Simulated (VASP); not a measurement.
# AlIr, energy along a vibration (SMASS = -2): which settings are enough?

AlIr, atoms displaced along the mode, 2 atoms in the cell. LDA, energy along a line of displacements; PAW potentials Ir, Al (LDA set). VASP 6.6.1.

Wanted: harmonic frequency within 1 %.

Mode: optical mode at Gamma along [111].

POSCAR of the starting run:
```
AlIr
1.0
    2.9945548500      0.0000000000      0.0000000000
    0.0000000000      2.9945548500      0.0000000000
    0.0000000000      0.0000000000      2.9945548500
Ir Al
1 1
Direct
    0.4981014321      0.4981014321      0.4981014321
    0.0135254346      0.0135254346      0.0135254346

    0.0014213415   0.0014213415   0.0014213415
   -0.0101256639  -0.0101256639  -0.0101256639
```

The series start from k mesh: 6 × 6 × 6; Cutoff (eV): 320; Step along the mode (Å): 0.02; Electronic threshold (eV): 1e-7; Smearing width (eV): 0.15; Precision and projection: Accurate, reciprocal space. Each series keeps the choices made before it, and each single choice may use up half of a tolerance.

## k mesh

| k mesh | Harmonic frequency (THz) | Time (s) |
|---|---|---|
| 3 × 3 × 3 | 8.069 | 3.5 |
| 4 × 4 × 4 | 8.454 | 5.7 |
| 5 × 5 × 5 | 8.336 | 8.3 |
| 6 × 6 × 6 | 8.477 | 12 |
| 8 × 8 × 8 | 8.447 | 28 |
| 10 × 10 × 10 | 8.451 | 52 |
| 13 × 13 × 13 (reference) | 8.431 | 108 |

Chosen: 8 × 8 × 8, the loosest value from which every tighter one stays within half of the tolerance.

## Cutoff (eV)

| Cutoff (eV) | Harmonic frequency (THz) | Time (s) |
|---|---|---|
| 170 | 8.374 | 14 |
| 210 | 8.354 | 15 |
| 240 | 8.417 | 18 |
| 280 | 8.416 | 19 |
| 320 | 8.447 | 28 |
| 360 (reference) | 8.444 | 34 |

Chosen: 240.

## Electronic threshold (eV)

| Electronic threshold (eV) | Harmonic frequency (THz) | Time (s) |
|---|---|---|
| 0.001 | 8.404 | 16 |
| 0.0001 | 8.404 | 16 |
| 1e-5 | 8.404 | 17 |
| 1e-6 | 8.404 | 18 |
| 1e-7 | 8.404 | 21 |
| 1e-8 (reference) | 8.404 | 24 |

Chosen: 0.001.

## Smearing width (eV)

| Smearing width (eV) | Harmonic frequency (THz) | Time (s) |
|---|---|---|
| 0.4 | 8.401 | 15 |
| 0.3 | 8.401 | 16 |
| 0.2 | 8.403 | 14 |
| 0.15 | 8.404 | 16 |
| 0.1 (reference) | 8.403 | 14 |

Chosen: 0.4.

These runs use the 8 × 8 × 8 mesh.

## Precision and projection

| Precision and projection | Harmonic frequency (THz) | Time (s) |
|---|---|---|
| Accurate, reciprocal space | 8.401 | 15 |
| Normal, reciprocal space | 8.401 | 9.2 |
| Normal, Auto | 8.405 | 14 |

Chosen: Normal, reciprocal space, the fastest of those that stay within half of the tolerance.

Also changed on the way: Step along the mode (Å): 0.08.

## All choices together

| Input | Harmonic frequency (THz) | Time (s) |
|---|---|---|
| defaults on a coarse mesh (naive) | 8.032 | 1.1 |
| chosen settings | 8.401 | 9.2 |
| reference settings throughout | 8.408 | 119 |

The tolerance is met.

## The input

INCAR:
```
SYSTEM = AlIr
GGA = CA
PREC = Normal
ENCUT = 240
EDIFF = 0.001
ALGO = Normal
LREAL = .FALSE.
LASPH = .TRUE.
ISMEAR = 1
SIGMA = 0.4
ISYM = 0
LWAVE = .FALSE.
LCHARG = .FALSE.
IBRION = 0
SMASS = -2
POTIM = 1
NSW = 9
NELMIN = 4
KPAR = 2
```

KPOINTS:
```
Automatic mesh
0
Gamma
  8 8 8
  0 0 0
```

POSCAR:
```
AlIr
1.0
    2.9945548500      0.0000000000      0.0000000000
    0.0000000000      2.9945548500      0.0000000000
    0.0000000000      0.0000000000      2.9945548500
Ir Al
1 1
Direct
    0.4924057282      0.4924057282      0.4924057282
    0.0541017383      0.0541017383      0.0541017383

    0.0056853658   0.0056853658   0.0056853658
   -0.0405026557  -0.0405026557  -0.0405026557
```

Commands:
```
cat potpaw_LDA.64/Ir/POTCAR potpaw_LDA.64/Al/POTCAR > POTCAR
mpirun -np 2 vasp_std > vasp.out
```

Limits: NELMIN = 4 forces that many electronic steps, so a loose EDIFF looks better here than it is.

The chosen input took VASP 6.6.1 9.2 s on 2 cores (AMD EPYC 9R45 (Zen 5)), a shared host.

## An input that fails: electronic threshold far too loose

It runs to its end, but against the unchanged starting input it is off by 31 % in the harmonic frequency.

Changes against the starting input:
```
- EDIFF = 1e-07
- NELMIN = 4
+ EDIFF = 0.1
```
